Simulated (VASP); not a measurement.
Level of theory: PBE GGA, VASP's PBE PAW potentials (set 64) (plane waves; VASP 6.6.1).

VASP ran on this input.

**POSCAR**
```
NbC
1.0
  0.0000000000   2.2292397615   2.2292397615
  2.2292397615   0.0000000000   2.2292397615
  2.2292397615   2.2292397615   0.0000000000
Nb C
1 1
Direct
  0.0000000000   0.0000000000   0.0000000000
  0.5000000000   0.5000000000   0.5000000000
```

File KPOINTS:
```
Automatic mesh
0
Gamma
 14 14 14
0 0 0
```

### INCAR
```
ISIF=3
EDIFF=1E-7   # SCF stop (eV)
SIGMA=0.1   # width (eV)
ISMEAR=1
PREC=Accurate
LASPH=.TRUE.
LREAL=.FALSE.
LMAXMIX=4   # l cut-off of mixed one-centre charges
NELM=100
IBRION=2   # conjugate gradients
EDIFFG=-0.01
ALGO=Normal
NSW=40
SYSTEM=NbC
ENCUT=600
LCHARG=.FALSE.
PSTRESS=50
LWAVE=.FALSE.
GGA=PE
```

POTCAR, in this order: Nb_sv C (PBE.64 set). Program: vasp_std.

The run wrote:

### OUTCAR
```
 ion  position               nearest neighbor table
   1  0.000  0.000  0.000-   2 2.23   2 2.23   2 2.23   2 2.23   2 2.23   2 2.23
   2  0.500  0.500  0.500-   1 2.23   1 2.23   1 2.23   1 2.23   1 2.23   1 2.23
  LATTYP: Found a face centered cubic cell.
 ALAT       =     4.4584795230
 Subroutine PRICEL returns:
 Original cell was already a primitive cell.
 Subroutine GETGRP returns: Found 48 space group operations
The static configuration has the point symmetry O_h .
The dynamic configuration has the point symmetry O_h .
 Subroutine INISYM returns: Found 48 space group operations
 Subroutine IBZKPT returns following result:
 Found    104 irreducible k-points:

 Following reciprocal coordinates:
            Coordinates               Weight
  0.000000  0.000000  0.000000      1.000000
  0.071429  0.000000  0.000000      8.000000
  0.142857  0.000000  0.000000      8.000000
  0.214286  0.000000  0.000000      8.000000
  0.285714  0.000000  0.000000      8.000000
  0.357143  0.000000  0.000000      8.000000
  0.428571  0.000000  0.000000      8.000000
  0.500000  0.000000  0.000000      4.000000
  0.071429  0.071429  0.000000      6.000000
...
```

File OSZICAR:
```
       N       E                     dE             d eps       ncg     rms          rms(c)
DAV:   1     0.163438442591E+03    0.16344E+03   -0.10094E+04  2496   0.159E+03
DAV:   2    -0.132881640112E+02   -0.17673E+03   -0.17021E+03  2768   0.522E+02
DAV:   3    -0.236392083923E+02   -0.10351E+02   -0.98434E+01  3672   0.101E+02
DAV:   4    -0.242683433615E+02   -0.62913E+00   -0.62434E+00  3740   0.250E+01
DAV:   5    -0.243011474951E+02   -0.32804E-01   -0.32768E-01  3888   0.456E+00    0.132E+01
DAV:   6    -0.206646102193E+02    0.36365E+01   -0.19150E+01  3852   0.388E+01    0.390E+00
DAV:   7    -0.205440086579E+02    0.12060E+00   -0.73850E-01  3544   0.937E+00    0.234E+00
DAV:   8    -0.205429366306E+02    0.10720E-02   -0.11676E-01  3340   0.373E+00    0.639E-01
DAV:   9    -0.205402847127E+02    0.26519E-02   -0.23752E-02  3404   0.118E+00    0.308E-01
DAV:  10    -0.205406080665E+02   -0.32335E-03   -0.14873E-03  3708   0.500E-01    0.119E-01
DAV:  11    -0.205405128410E+02    0.95226E-04   -0.63221E-04  3036   0.189E-01    0.246E-02
DAV:  12    -0.205405119057E+02    0.93526E-06   -0.40025E-05  3628   0.906E-02    0.694E-03
DAV:  13    -0.205405115447E+02    0.36106E-06   -0.18471E-06  3656   0.115E-02    0.584E-03
DAV:  14    -0.205405117827E+02   -0.23808E-06   -0.87996E-07  3796   0.138E-02    0.415E-03
DAV:  15    -0.205405116755E+02    0.10722E-06   -0.88870E-08  1728   0.382E-03    0.519E-04
DAV:  16    -0.205405116745E+02    0.10373E-08   -0.15676E-08  1592   0.209E-03
   1 F= -.19849063E+02 E0= -.19848774E+02  d E =-.198491E+02
```

### OUTCAR
```
------------------------ aborting loop because EDIFF is reached ----------------------------------------
  FORCE on cell =-STRESS in cart. coord.  units (eV):
  Direction    XX          YY          ZZ          XY          YZ          ZX
  --------------------------------------------------------------------------------------
  Total        0.6851915      0.6851915      0.6851915      0.0000000      0.0000000      0.0000000
  in kB       49.5475500     49.5475500     49.5475500      0.0000000      0.0000000      0.0000000
  external PRESSURE =      -0.4524500 kB  Pullay stress =      50.0000000 kB
  volume of cell :       22.16
      direct lattice vectors                 reciprocal lattice vectors
     0.000000000  2.229239762  2.229239762    -0.224291711  0.224291711  0.224291711
     2.229239762  0.000000000  2.229239762     0.224291711 -0.224291711  0.224291711
     2.229239762  2.229239762  0.000000000     0.224291711  0.224291711 -0.224291711
  FREE ENERGIE OF THE ION-ELECTRON SYSTEM (eV)
  ---------------------------------------------------
  free  energy   TOTEN  =       -20.5405116745 eV

  energy  without entropy=      -20.5396435192  energy(sigma->0) =      -20.54022229
  enthalpy is  TOTEN    =       -19.8490633005 eV   P V=        0.6914483739

 reached required accuracy - stopping structural energy minimisation
```
(Selected blocks of OUTCAR.)

The compound is NbC in the rock salt structure. It was relaxed first under an external pressure of 5 GPa. The electron count is odd and the run is not spin-polarised, which forces a metal.
